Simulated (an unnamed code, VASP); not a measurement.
## TePdO in VASP and in the unnamed code

Contents of INCAR:

```
PREC = Accurate
ENCUT = 520
EDIFF = 1E-6
ISMEAR = -1
SIGMA = 0.02
LREAL = False
LASPH = True
NELM = 80
ALGO = Normal
ISIF = 2
LWAVE = False
LCHARG = False
LDIPOL = True
IDIPOL = 3
DIPOL = 0.5 0.5 0.304
GGA = PE
NBANDS = 18
```

KPOINTS

```
regular mesh
0
Gamma
  6 6 1
```

The input POSCAR:

```
TePdO
1.0
    3.5829981333      0.0000000000      0.0000000000
   -1.7914990667      3.1029674052      0.0000000000
    0.0000000000      0.0000000000     29.6027251312
Pd O Te
1 1 1
Direct
    0.0000000000      0.0000000000      0.3109476040
    0.3333333333      0.6666666667      0.3393902840
    0.6666666667      0.3333333333      0.2617403034
```

Input for the unnamed code:

```yaml
crystal:
  lattice:
    - [3.5829981333, 0.0, 0.0]
    - [-1.7914990667, 3.1029674052, 0.0]
    - [0.0, 0.0, 29.6027251312]
  atoms:
    - { symbol: Pd, position: [0.0, 0.0, 0.310947604] }
    - { symbol: O, position: [0.3333333333, 0.6666666667, 0.339390284] }
    - { symbol: Te, position: [0.6666666667, 0.3333333333, 0.2617403034] }
  periodic: [true, true, false]
kpoints:
  mp_grid: { grid: [6, 6, 1] }
hamiltonian:
  xc: pbe
scf:
  occupations: { method: fermi_dirac, width: 0.02 }
  n_extra_bands: 4
output:
  forces: true
  stress: true
  eigenvalues: true
```

The cell was built by a generator and needn't be a form met in nature.

Alike in both runs: task single point; functional PBE; k mesh 6 × 6 × 1; occupations fermi-dirac, width 0.02 eV; no spin polarisation.

|  | VASP | unnamed code |
| --- | --- | --- |
| version | VASP 6.6.1 | unnamed code |
| potentials or method | VASP PAW PBE potentials, release 64 (Pd, O, Te) | plane waves, PAW |
| plane-wave cutoff (eV) | 520 | 420 |
| valence electrons in the cell | 22 | 40 |

The unnamed code gave:

* rms of the force components (eV/Å): 0.206

**Question.** Which values does VASP return?

**Answer.** rms of the force components (eV/Å): 0.194.

Atom by atom the forces differ by 0.013 eV/Å (rms over components). The two sets of potentials don't hold the same shells in valence.

The runs have no spin-orbit coupling, so splittings on Te are missing.

How long it took:

|  | VASP | unnamed code |
| --- | --- | --- |
| wall time | not given | 3.5 s |
| run on | 1 core | 4 threads |
| processor | Intel Xeon Platinum 8259CL (Skylake/Cascade Lake) | Arm Neoverse N1 |
| launch command | `mpirun -np 1 vasp_std > vasp.out` | `dft run input.yaml --threads 4 --pin off --max-ram 4608MiB --backend cpu --events-out ev --progress --plain --runs-dir out` |

Each time is that of a single run on a host shared with other jobs, which can slow it. A time includes anything else that the run computed. The unnamed code was a development build. These times show the scale of the cost.
